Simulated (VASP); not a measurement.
OSZICAR of a VASP run on TiS$_{2}$:

File OSZICAR:
```
       N       E                     dE             d eps       ncg     rms          rms(c)
DAV:   1     0.161726746544E+03    0.16173E+03   -0.10735E+04  1456   0.103E+03
DAV:   2    -0.286481526581E+01   -0.16459E+03   -0.16244E+03  1544   0.278E+02
DAV:   3    -0.241797501987E+02   -0.21315E+02   -0.21106E+02  2104   0.919E+01
DAV:   4    -0.250745994382E+02   -0.89485E+00   -0.89440E+00  1608   0.180E+01
DAV:   5    -0.251310618095E+02   -0.56462E-01   -0.56463E-01  1912   0.350E+00    0.162E+01
DAV:   6    -0.225984434440E+02    0.25326E+01   -0.32575E+01  1584   0.512E+01    0.102E+01
DAV:   7    -0.220987496155E+02    0.49969E+00   -0.15691E+01  1664   0.317E+01    0.610E+00
DAV:   8    -0.218519456368E+02    0.24680E+00   -0.40156E+00  1528   0.168E+01    0.245E+00
DAV:   9    -0.217894865493E+02    0.62459E-01   -0.41827E-01  1536   0.580E+00    0.646E-01
DAV:  10    -0.217876619455E+02    0.18246E-02   -0.15167E-02  1520   0.101E+00    0.409E-01
DAV:  11    -0.217886741455E+02   -0.10122E-02   -0.78630E-03  1504   0.618E-01    0.322E-01
DAV:  12    -0.217868292848E+02    0.18449E-02   -0.11767E-02  1720   0.820E-01    0.823E-02
DAV:  13    -0.217873385273E+02   -0.50924E-03   -0.82454E-04  1368   0.245E-01    0.103E-01
DAV:  14    -0.217874330518E+02   -0.94525E-04   -0.15241E-03  1656   0.272E-01    0.347E-02
DAV:  15    -0.217876879018E+02   -0.25485E-03   -0.85866E-05  1328   0.569E-02    0.439E-02
DAV:  16    -0.217877692617E+02   -0.81360E-04   -0.35564E-05  1248   0.336E-02    0.104E-02
DAV:  17    -0.217878141330E+02   -0.44871E-04   -0.15788E-05  1160   0.152E-02    0.679E-03
DAV:  18    -0.217878750848E+02   -0.60952E-04   -0.44570E-06   944   0.816E-03    0.553E-03
DAV:  19    -0.217879025994E+02   -0.27515E-04   -0.13438E-06   840   0.490E-03    0.332E-03
DAV:  20    -0.217879299319E+02   -0.27332E-04   -0.23103E-06   960   0.586E-03    0.220E-03
DAV:  21    -0.217879371431E+02   -0.72112E-05   -0.50837E-07   792   0.394E-03
   1 F= -.21787937E+02 E0= -.21788027E+02  d E =-.217879E+02
       N       E                     dE             d eps       ncg     rms          rms(c)
DAV:   1    -0.218237259721E+02   -0.35796E-01   -0.32716E+00  1184   0.138E+01    0.966E-01
DAV:   2    -0.218321607401E+02   -0.84348E-02   -0.22366E-01  1312   0.300E+00    0.609E-01
DAV:   3    -0.218300846010E+02    0.20761E-02   -0.35735E-02  1456   0.153E+00    0.514E-01
DAV:   4    -0.218287538162E+02    0.13308E-02   -0.97145E-03  1536   0.815E-01    0.295E-01
DAV:   5    -0.218278812467E+02    0.87257E-03   -0.19754E-03  1512   0.365E-01    0.355E-02
DAV:   6    -0.218278858447E+02   -0.45979E-05   -0.16463E-04  1328   0.106E-01    0.325E-02
DAV:   7    -0.218278948349E+02   -0.89902E-05   -0.11604E-05   872   0.295E-02
   2 F= -.21827895E+02 E0= -.21827699E+02  d E =-.399577E-01
       N       E                     dE             d eps       ncg     rms          rms(c)
DAV:   1    -0.218294615511E+02   -0.15757E-02   -0.28949E-01  1184   0.406E+00    0.297E-01
DAV:   2    -0.218302105130E+02   -0.74896E-03   -0.19245E-02  1312   0.895E-01    0.167E-01
DAV:   3    -0.218300433680E+02    0.16715E-03   -0.36238E-03  1480   0.488E-01    0.155E-01
DAV:   4    -0.218299022322E+02    0.14114E-03   -0.90605E-04  1552   0.245E-01    0.852E-02
DAV:   5    -0.218298428606E+02    0.59372E-04   -0.16333E-04  1512   0.102E-01    0.127E-02
DAV:   6    -0.218298583412E+02   -0.15481E-04   -0.19686E-05   976   0.397E-02    0.977E-03
DAV:   7    -0.218298719197E+02   -0.13579E-04   -0.30172E-06   592   0.133E-02    0.666E-03
DAV:   8    -0.218299006307E+02   -0.28711E-04   -0.41816E-06   752   0.109E-02    0.234E-03
DAV:   9    -0.218299254383E+02   -0.24808E-04   -0.32967E-06   872   0.821E-03    0.207E-03
DAV:  10    -0.218299372647E+02   -0.11826E-04   -0.14330E-06   808   0.487E-03    0.862E-04
DAV:  11    -0.218299410031E+02   -0.37385E-05   -0.40073E-07   696   0.298E-03
   3 F= -.21829941E+02 E0= -.21829806E+02  d E =-.420039E-01
       N       E                     dE             d eps       ncg     rms          rms(c)
DAV:   1    -0.218299566193E+02   -0.19355E-04   -0.22079E-03  1184   0.354E-01    0.268E-02
DAV:   2    -0.218299617094E+02   -0.50900E-05   -0.14376E-04  1312   0.781E-02    0.143E-02
DAV:   3    -0.218299611160E+02    0.59333E-06   -0.25086E-05   880   0.412E-02    0.135E-02
DAV:   4    -0.218299602382E+02    0.87784E-06   -0.56518E-06   592   0.216E-02
   4 F= -.21829960E+02 E0= -.21829816E+02  d E =-.420231E-01
       N       E                     dE             d eps       ncg     rms          rms(c)
DAV:   1    -0.218375268616E+02   -0.75657E-02   -0.28790E-01  1184   0.571E+00    0.518E-01
DAV:   2    -0.218350022897E+02    0.25246E-02   -0.58955E-02  1368   0.190E+00    0.438E-01
DAV:   3    -0.218326871920E+02    0.23151E-02   -0.20184E-02  1520   0.117E+00    0.161E-01
DAV:   4    -0.218318492152E+02    0.83798E-03   -0.29752E-03  1528   0.380E-01    0.804E-02
DAV:   5    -0.218318525457E+02   -0.33305E-05   -0.16606E-04  1336   0.107E-01    0.209E-02
DAV:   6    -0.218318807245E+02   -0.28179E-04   -0.54122E-05  1408   0.536E-02    0.133E-02
DAV:   7    -0.218319471483E+02   -0.66424E-04   -0.21560E-05  1000   0.333E-02    0.520E-03
DAV:   8    -0.218320032210E+02   -0.56073E-04   -0.11894E-05  1120   0.208E-02    0.415E-03
DAV:   9    -0.218320366021E+02   -0.33381E-04   -0.39492E-06   920   0.881E-03    0.201E-03
DAV:  10    -0.218320725382E+02   -0.35936E-04   -0.11355E-05  1120   0.114E-02    0.106E-03
DAV:  11    -0.218320788923E+02   -0.63541E-05   -0.11291E-06   856   0.464E-03
   5 F= -.21832079E+02 E0= -.21831894E+02  d E =-.211865E-02
       N       E                     dE             d eps       ncg     rms          rms(c)
DAV:   1    -0.218694086098E+02   -0.37336E-01   -0.18520E+00  1184   0.145E+01    0.129E+00
DAV:   2    -0.218536634500E+02    0.15745E-01   -0.37211E-01  1352   0.472E+00    0.111E+00
DAV:   3    -0.218391360843E+02    0.14527E-01   -0.13112E-01  1536   0.296E+00    0.418E-01
DAV:   4    -0.218340204392E+02    0.51156E-02   -0.19207E-02  1488   0.963E-01    0.201E-01
DAV:   5    -0.218339521826E+02    0.68257E-04   -0.10185E-03  1360   0.266E-01    0.581E-02
DAV:   6    -0.218340155415E+02   -0.63359E-04   -0.38497E-04  1504   0.142E-01    0.368E-02
DAV:   7    -0.218342057108E+02   -0.19017E-03   -0.13136E-04  1280   0.828E-02    0.123E-02
DAV:   8    -0.218343856180E+02   -0.17991E-03   -0.61932E-05  1352   0.456E-02    0.931E-03
DAV:   9    -0.218345065955E+02   -0.12098E-03   -0.31405E-05  1216   0.220E-02    0.458E-03
DAV:  10    -0.218345801817E+02   -0.73586E-04   -0.36943E-05  1264   0.211E-02    0.251E-03
DAV:  11    -0.218345952163E+02   -0.15035E-04   -0.53085E-06  1008   0.938E-03    0.264E-03
DAV:  12    -0.218345968137E+02   -0.15974E-05   -0.18568E-06   872   0.561E-03
   6 F= -.21834597E+02 E0= -.21834473E+02  d E =-.463658E-02
```

**Question.** Which electronic solver shows in the log?

**Answer.** It is blocked Davidson (ALGO = Normal, or the opening steps of other solvers). The INCAR had ALGO = Normal.

**Question.** Can the final energy be trusted as converged?

**Answer.** The calculation finished and met its thresholds. It stopped with EDIFF = 1E-5, NELM = 100, NSW = 50 and EDIFFG = -0.03 after 6 ionic steps (LDA (Ceperley-Alder, Perdew-Zunger), plane waves, VASP's LDA PAW potentials (set 64)).

The cell is a sheet with vacuum, built from TiS2 (1T layered).
